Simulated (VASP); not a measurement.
Calculation: RPA correlation on PBE orbitals, VASP's PBE PAW potentials (set 64) (plane waves; VASP 6.6.1).

VASP ran on this input.

**KPOINTS**
```
Automatic mesh
0
Gamma
4 4 4
0 0 0
```

POSCAR:
```
Si
3.8908320
  0.0000000000   0.7071068604   0.7071068604
  0.7071068604   0.0000000000   0.7071068604
  0.7071068604   0.7071068604   0.0000000000
Si
2
Cartesian
  0.0000000000   0.0000000000   0.0000000000
  0.3535534302   0.3535534302   0.3535534302
```

### INCAR
```
ALGO  =  ACFDT
ENCUT  =  350
ENCUTGW  =  220
GGA  =  PE
ISMEAR  =  0
LASPH  =  .TRUE.
LCHARG  =  .FALSE.
LREAL  =  .FALSE.
LWAVE  =  .FALSE.
NBANDS  =  636
NOMEGA  =  12
PREC  =  Normal
SIGMA  =  0.01
SYSTEM  =  Si
```

POTCAR, in this order: Si_GW (PBE.64 set). Program: vasp_std. Read from the step before: WAVECAR, WAVEDER.

What VASP printed:

OSZICAR:
```
energies w=
    0.000    0.191    0.000    0.626    0.000    1.240    0.000    2.230
    0.000    3.939    0.000    7.010    0.000   12.695    0.000   23.519
    0.000   44.792    0.000   88.400    0.000  185.309    0.000  467.779
NQ=   1    0.0000    0.0000    0.0000,
 performed       1910000 updates of chi_q(r,r)
NQ=   2    0.2500    0.0000    0.0000,
 performed       3820000 updates of chi_q(r,r)
NQ=   3    0.5000    0.0000    0.0000,
 performed       5730000 updates of chi_q(r,r)
NQ=   4    0.2500    0.2500    0.0000,
 performed       7640000 updates of chi_q(r,r)
NQ=   5    0.5000    0.2500    0.0000,
 performed       9550000 updates of chi_q(r,r)
NQ=   6   -0.2500    0.2500    0.0000,
 performed      11460000 updates of chi_q(r,r)
NQ=   7    0.5000    0.5000    0.0000,
 performed      13370000 updates of chi_q(r,r)
NQ=   8   -0.2500    0.5000    0.2500,
 performed      15280000 updates of chi_q(r,r)
```

### OUTCAR
```


      cutoff energy     smooth cutoff   RPA   correlation   Hartree contr. to MP2
---------------------------------------------------------------------------------
            220.000           176.000      -11.9935671876      -21.2760823234
            209.524           167.619      -11.9690509819      -21.2503884416
            199.547           159.637      -11.9429930735      -21.2230376426
            190.044           152.035      -11.9146445631      -21.1932386651
            180.995           144.796      -11.8844099360      -21.1614121249
            172.376           137.901      -11.8520230247      -21.1272516471
            164.167           131.334      -11.8168017344      -21.0900322945
            156.350           125.080      -11.7795524014      -21.0505564797
  linear regression
  converged value                          -12.3133215528      -21.6131851557
```
(Selected blocks of OUTCAR.)

The mesh is coarse, so the correlation energy is not converged in k-points.

The compound is Si in the diamond structure. This cell is one point of a volume scan, at 1.04 of the reference volume. The k-mesh is coarse (spacing up to 0.49 per Å, 2π included), so the numbers may not be converged in it.
